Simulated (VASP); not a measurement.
Data:

```xyz
2
Lattice="0.0000 2.2605 2.2605 2.2605 0.0000 2.2605 2.2605 2.2605 0.0000" Properties=species:S:1:pos:R:3 pbc="T T T"
B      0.0000     0.0000     0.0000
P      1.1303     1.1053     1.1303
```

The numbers are results of PBEsol GGA, VASP's PBE PAW potentials (set 64) (plane waves; VASP), not measurements. Run with 600 eV cut-off, 10×10×10 Γ-centred mesh, Gaussian smearing of 0.050 eV, potentials B P.

Problem. Give the force on each atom (eV/Å).

Solution. 
```csv
atom,Fx,Fy,Fz
B1,0.000,-0.483,0.000
P2,0.000,0.483,0.000
```

Problem. Give the stress tensor in GPa (positive for a compressed cell).

Solution. 
```
0.08  0.00  1.39
0.00  0.01  0.00
1.39  0.00  0.08
```
The pressure is its mean diagonal, 0.06 GPa.

The compound is BP in the zinc blende structure. This cell was strained or had an atom moved on purpose.
